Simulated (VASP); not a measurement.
The cell holds one PbF$_{2}$ (fluorite) (111) slab, with vacuum along c, ions free to move until forces fall under 0.03 eV/Å, no reconstruction beyond this cell, dipole correction on. Ionisation potential and electron affinity count from the cell's own band edges, surface states included.

Input:

```xyz
15
Lattice="4.2392 0.0000 0.0000 -2.1196 3.6713 0.0000 0.0000 0.0000 32.4459" Properties=species:S:1:pos:R:3 pbc="T T T"
F      0.0000     0.0000     8.5772
F      2.1196     1.2238    11.7793
F      0.0000     2.4475    10.2166
F      0.0000     2.4475    15.3545
F      0.0000     0.0000    13.5757
F      0.0000     0.0000    18.8702
F      2.1196     1.2238    17.0914
F      2.1196     1.2238    22.2293
F      0.0000     2.4475    20.6667
F      0.0000     0.0000    23.8687
Pb     2.1196     1.2238     9.2901
Pb     0.0000     2.4475    12.7162
Pb     0.0000     0.0000    16.2230
Pb     2.1196     1.2238    19.7297
Pb     0.0000     2.4475    23.1558
```

All values below come from PBE GGA, VASP's PBE PAW potentials (set 64) (plane waves; VASP). Numerical set-up: 450 eV cut-off, 6×6×1 Γ-centred mesh, Gaussian smearing of 0.050 eV, potentials F Pb_d.

Slab and bulk use different k-meshes, so the surface energy is good to a few per cent at best.

Task: Predict its surface energy, ionisation potential, electron affinity.

Result: 
```yaml
surface_energy: 0.19 J/m^2
ionisation_potential: 6.72 eV
electron_affinity: 2.52 eV
```

The cell is a thin slab with vacuum, built from PbF2 (fluorite, the β form): (111) face.
